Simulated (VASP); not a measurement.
Method: LDA (Ceperley-Alder, Perdew-Zunger), VASP's LDA PAW potentials (set 64) (plane waves; VASP 6.6.1).

Input for VASP

### KPOINTS
```
Automatic mesh
0
Gamma
9 9 9
0 0 0
```

File POSCAR:
```
TiO2
1.0
 -1.9100390116   1.9100390116   4.8252863346
  1.9100390116  -1.9100390116   4.8252863346
  1.9100390116   1.9100390116  -4.8252863346
Ti O
2 4
direct
  0.7500000000   0.2500000000   0.5000000000
  0.0000000000   0.0000000000   0.0000000000
  0.5418855520   0.0418855520   0.5000000000
  0.7918855520   0.7918855520   0.0000000000
  0.2081144480   0.2081144480   0.0000000000
  0.9581144480   0.4581144480   0.5000000000
```

INCAR:
```
SYSTEM = TiO2
PREC = Accurate; ENCUT = 620; LREAL = F
LASPH = T
EDIFF = 1E-6; NELM = 100; ALGO = Normal
LMAXMIX = 4
ISMEAR = 0; SIGMA = 0.05
IBRION = 2; NSW = 40; ISIF = 4
EDIFFG = -0.005
LWAVE = F; LCHARG = F
```

POTCAR, in this order: Ti_sv O (LDA.64 set). Program: vasp_std.

The resulting files:

### OSZICAR
```
       N       E                     dE             d eps       ncg     rms          rms(c)
DAV:   1     0.717551204491E+03    0.71755E+03   -0.27660E+04  4200   0.222E+03
DAV:   2     0.576968533553E+02   -0.65985E+03   -0.63908E+03  4420   0.610E+02
DAV:   3    -0.696751275013E+02   -0.12737E+03   -0.12405E+03  6540   0.225E+02
DAV:   4    -0.755280551138E+02   -0.58529E+01   -0.58462E+01  5944   0.526E+01
DAV:   5    -0.757653396605E+02   -0.23728E+00   -0.23722E+00  5936   0.858E+00    0.312E+01
DAV:   6    -0.597076026407E+02    0.16058E+02   -0.12245E+02  5428   0.102E+02    0.127E+01
DAV:   7    -0.589369105230E+02    0.77069E+00   -0.19964E+01  5476   0.349E+01    0.775E+00
DAV:   8    -0.588749096564E+02    0.62001E-01   -0.46712E+00  5488   0.199E+01    0.406E+00
DAV:   9    -0.586898558672E+02    0.18505E+00   -0.16988E+00  5716   0.114E+01    0.110E+00
DAV:  10    -0.586974445119E+02   -0.75886E-02   -0.10072E-01  4968   0.251E+00    0.306E-01
DAV:  11    -0.586960639699E+02    0.13805E-02   -0.96342E-03  5360   0.708E-01    0.719E-02
DAV:  12    -0.586961559913E+02   -0.92021E-04   -0.88020E-04  6320   0.222E-01    0.839E-02
DAV:  13    -0.586960960064E+02    0.59985E-04   -0.48285E-04  5904   0.175E-01    0.124E-02
DAV:  14    -0.586960961947E+02   -0.18835E-06   -0.39553E-05  5852   0.511E-02    0.924E-03
DAV:  15    -0.586960952674E+02    0.92733E-06   -0.33931E-06  4132   0.167E-02
   1 F= -.58696095E+02 E0= -.58696095E+02  d E =-.586961E+02
       N       E                     dE             d eps       ncg     rms          rms(c)
DAV:   1    -0.587037484466E+02   -0.76523E-02   -0.56880E+00  4224   0.153E+01    0.406E-01
DAV:   2    -0.587106396059E+02   -0.68912E-02   -0.98896E-02  4800   0.232E+00    0.296E-01
DAV:   3    -0.587092157012E+02    0.14239E-02   -0.30843E-03  5756   0.444E-01    0.156E-01
DAV:   4    -0.587088435408E+02    0.37216E-03   -0.16433E-03  4788   0.343E-01    0.292E-02
DAV:   5    -0.587088592804E+02   -0.15740E-04   -0.32006E-04  4692   0.154E-01    0.189E-02
DAV:   6    -0.587088571564E+02    0.21240E-05   -0.12623E-05  5600   0.258E-02    0.827E-03
DAV:   7    -0.587088565354E+02    0.62100E-06   -0.26769E-06  3672   0.129E-02
   2 F= -.58708857E+02 E0= -.58708857E+02  d E =-.127613E-01
       N       E                     dE             d eps       ncg     rms          rms(c)
DAV:   1    -0.587090859167E+02   -0.22876E-03   -0.48372E-01  4200   0.446E+00    0.121E-01
DAV:   2    -0.587096726939E+02   -0.58678E-03   -0.84237E-03  4800   0.677E-01    0.869E-02
DAV:   3    -0.587095539643E+02    0.11873E-03   -0.26718E-04  5728   0.136E-01    0.488E-02
DAV:   4    -0.587095204251E+02    0.33539E-04   -0.15360E-04  4808   0.105E-01    0.985E-03
DAV:   5    -0.587095216367E+02   -0.12117E-05   -0.29822E-05  4676   0.427E-02    0.643E-03
DAV:   6    -0.587095212956E+02    0.34109E-06   -0.11352E-06  2860   0.990E-03
   3 F= -.58709521E+02 E0= -.58709521E+02  d E =-.134260E-01
       N       E                     dE             d eps       ncg     rms          rms(c)
DAV:   1    -0.587295094996E+02   -0.19988E-01   -0.24736E+00  4200   0.141E+01    0.912E-01
DAV:   2    -0.587231561187E+02    0.63534E-02   -0.10468E-01  4740   0.271E+00    0.517E-01
DAV:   3    -0.587169274571E+02    0.62287E-02   -0.13786E-02  5052   0.115E+00    0.761E-02
DAV:   4    -0.587169980595E+02   -0.70602E-04   -0.23138E-03  5200   0.436E-01    0.499E-02
DAV:   5    -0.587169750699E+02    0.22990E-04   -0.15111E-04  5488   0.110E-01    0.197E-02
DAV:   6    -0.587169727678E+02    0.23021E-05   -0.15749E-05  5472   0.385E-02    0.453E-03
DAV:   7    -0.587169729170E+02   -0.14923E-06   -0.16342E-06  3048   0.120E-02
   4 F= -.58716973E+02 E0= -.58716973E+02  d E =-.745162E-02
       N       E                     dE             d eps       ncg     rms          rms(c)
DAV:   1    -0.587698520468E+02   -0.52879E-01   -0.93898E+00  4200   0.275E+01    0.177E+00
DAV:   2    -0.587463557224E+02    0.23496E-01   -0.39828E-01  4748   0.514E+00    0.101E+00
DAV:   3    -0.587235465029E+02    0.22809E-01   -0.57154E-02  5108   0.227E+00    0.236E-01
DAV:   4    -0.587230633327E+02    0.48317E-03   -0.10408E-02  5528   0.902E-01    0.803E-02
DAV:   5    -0.587230288586E+02    0.34474E-04   -0.35139E-04  5372   0.166E-01    0.389E-02
DAV:   6    -0.587230172542E+02    0.11604E-04   -0.56000E-05  5892   0.692E-02    0.821E-03
DAV:   7    -0.587230179767E+02   -0.72252E-06   -0.55264E-06  4856   0.193E-02
   5 F= -.58723018E+02 E0= -.58723018E+02  d E =-.134967E-01
       N       E                     dE             d eps       ncg     rms          rms(c)
DAV:   1    -0.587231254515E+02   -0.10820E-03   -0.19729E-02  4224   0.126E+00    0.804E-02
DAV:   2    -0.587230786563E+02    0.46795E-04   -0.83055E-04  4816   0.243E-01    0.456E-02
DAV:   3    -0.587230305817E+02    0.48075E-04   -0.10623E-04  5076   0.100E-01    0.642E-03
DAV:   4    -0.587230312034E+02   -0.62172E-06   -0.17434E-05  5164   0.383E-02    0.426E-03
DAV:   5    -0.587230310120E+02    0.19143E-06   -0.80452E-07  2572   0.946E-03
   6 F= -.58723031E+02 E0= -.58723031E+02  d E =-.135097E-01
       N       E                     dE             d eps       ncg     rms          rms(c)
DAV:   1    -0.587230709404E+02   -0.39737E-04   -0.90256E-03  4232   0.854E-01    0.546E-02
DAV:   2    -0.587230489685E+02    0.21972E-04   -0.37860E-04  4784   0.164E-01    0.310E-02
DAV:   3    -0.587230265781E+02    0.22390E-04   -0.48422E-05  5060   0.679E-02    0.374E-03
DAV:   4    -0.587230269391E+02   -0.36092E-06   -0.68331E-06  4564   0.241E-02
   7 F= -.58723027E+02 E0= -.58723027E+02  d E =-.135056E-01
       N       E                     dE             d eps       ncg     rms          rms(c)
DAV:   1    -0.587230236336E+02    0.29446E-05   -0.75277E-02  4216   0.182E+00    0.568E-02
DAV:   2    -0.587230959875E+02   -0.72354E-04   -0.13748E-03  4780   0.284E-01    0.387E-02
DAV:   3    -0.587230659293E+02    0.30058E-04   -0.52775E-05  5368   0.686E-02    0.189E-02
DAV:   4    -0.587230607621E+02    0.51672E-05   -0.28802E-05  5052   0.456E-02    0.465E-03
DAV:   5    -0.587230608316E+02   -0.69474E-07   -0.43264E-06  4252   0.169E-02
   8 F= -.58723061E+02 E0= -.58723061E+02  d E =-.338925E-04
       N       E                     dE             d eps       ncg     rms          rms(c)
DAV:   1    -0.587230680205E+02   -0.72584E-05   -0.92790E-03  4216   0.638E-01    0.203E-02
DAV:   2    -0.587230762129E+02   -0.81924E-05   -0.16686E-04  4772   0.996E-02    0.139E-02
DAV:   3    -0.587230721882E+02    0.40248E-05   -0.66617E-06  4376   0.249E-02    0.638E-03
DAV:   4    -0.587230716577E+02    0.53048E-06   -0.35605E-06  3752   0.162E-02
   9 F= -.58723072E+02 E0= -.58723072E+02  d E =-.447186E-04
```

**OUTCAR**
```
------------------------ aborting loop because EDIFF is reached ----------------------------------------
  FORCE on cell =-STRESS in cart. coord.  units (eV):
  Direction    XX          YY          ZZ          XY          YZ          ZX
  --------------------------------------------------------------------------------------
  Total       -4.6172752     -4.6172752     -4.6419432      0.0000000      0.0000000      0.0000000
  in kB     -105.0579166   -105.0579166   -105.6191931      0.0000000      0.0000000      0.0000000
  external PRESSURE =    -105.2450088 kB  Pullay stress =       0.0000000 kB
  volume of cell :       70.42
      direct lattice vectors                 reciprocal lattice vectors
    -1.891641717  1.891641717  4.919600066     0.000000000  0.264320667  0.101634278
     1.891641717 -1.891641717  4.919600066     0.264320667  0.000000000  0.101634278
     1.891641717  1.891641717 -4.919600066     0.264320667  0.264320667  0.000000000
 POSITION                                       TOTAL-FORCE (eV/Angst)
 -----------------------------------------------------------------------------------
      0.00000      1.89164      2.45980        -0.000000     -0.000000     -0.000000
      0.00000      0.00000     -0.00000        -0.000000     -0.000000     -0.000000
      0.00000      1.89164      0.45685        -0.000000      0.000000     -0.001081
      0.00000      0.00000      7.83625         0.000000     -0.000000     -0.001081
      0.00000      0.00000      2.00295         0.000000     -0.000000      0.001081
      0.00000      1.89164      4.46275        -0.000000      0.000000      0.001081
 -----------------------------------------------------------------------------------
    total drift:                               -0.000000     -0.000000      0.000000
  FREE ENERGIE OF THE ION-ELECTRON SYSTEM (eV)
  ---------------------------------------------------
  free  energy   TOTEN  =       -58.7230716577 eV

  energy  without entropy=      -58.7230716577  energy(sigma->0) =      -58.72307166

 reached required accuracy - stopping structural energy minimisation
```
(Selected blocks of OUTCAR.)

**CONTCAR**
```
TiO2
   1.00000000000000
    -1.8916417169916708    1.8916417169916708    4.9196000660785320
     1.8916417169916708   -1.8916417169916708    4.9196000660785320
     1.8916417169916708    1.8916417169916708   -4.9196000660785320
  Ti              O
     2     4
Direct
     0.7500000000000000    0.2500000000000000    0.5000000000000000
     0.0000000000000000    0.0000000000000000    0.0000000000000000
     0.5464319225899339    0.0464319225899340    0.5000000000000000
     0.7964319225899339    0.7964319225899339    0.0000000000000000
     0.2035680774100660    0.2035680774100660    0.0000000000000000
     0.9535680774100661    0.4535680774100661    0.5000000000000000
```

**OUTCAR**
```
 val. band max:        2.7308994727   @ k =  -0.4444   0.4444   0.0000

 cond. band min:       4.8412483153   @ k =   0.0000   0.0000   0.0000


 Fermi energy:         3.0553655846

 k-point     1 :       0.0000    0.0000    0.0000
  band No.  band energies     occupation
      1     -52.9251      2.00000
      2     -52.8740      2.00000
      3     -29.7657      2.00000
      4     -29.5360      2.00000
      5     -29.5360      2.00000
      6     -29.4762      2.00000
      7     -29.4762      2.00000
      8     -29.4039      2.00000
      9     -14.4752      2.00000
     10     -13.3632      2.00000
     11     -13.3579      2.00000
     12     -12.8988      2.00000
     13      -1.2112      2.00000
     14      -1.1258      2.00000
     15      -1.1258      2.00000
     16      -0.6615      2.00000
     17       0.7604      2.00000
     18       0.7604      2.00000
     19       0.7937      2.00000
     20       1.9485      2.00000
     21       1.9485      2.00000
     22       1.9578      2.00000
     23       2.3827      2.00000
     24       2.3827      2.00000
     25       4.8412      0.00000
     26       5.4892      0.00000
     27       6.8254      0.00000
     28       6.8325      0.00000

 k-point     2 :       0.1111    0.0000    0.0000
  band No.  band energies     occupation
      1     -52.9237      2.00000
      2     -52.8748      2.00000
      3     -29.7621      2.00000
      4     -29.5507      2.00000
      5     -29.5370      2.00000
      6     -29.4829      2.00000
      7     -29.4745      2.00000
      8     -29.4049      2.00000
      9     -14.4101      2.00000
     10     -13.3491      2.00000
     11     -13.3197      2.00000
     12     -12.8891      2.00000
     13      -1.3085      2.00000
     14      -1.2018      2.00000
     15      -1.1160      2.00000
     16      -0.6677      2.00000
     17       0.7243      2.00000
     18       0.7389      2.00000
     19       0.8891      2.00000
     20       1.6842      2.00000
...
```

The compound is TiO2 in the anatase structure, one of several forms; rutile is the usual stable one. This cell is one point of a volume scan, at 1.06 of the reference volume. Symmetry was kept, so distortions that lower it aren't found.
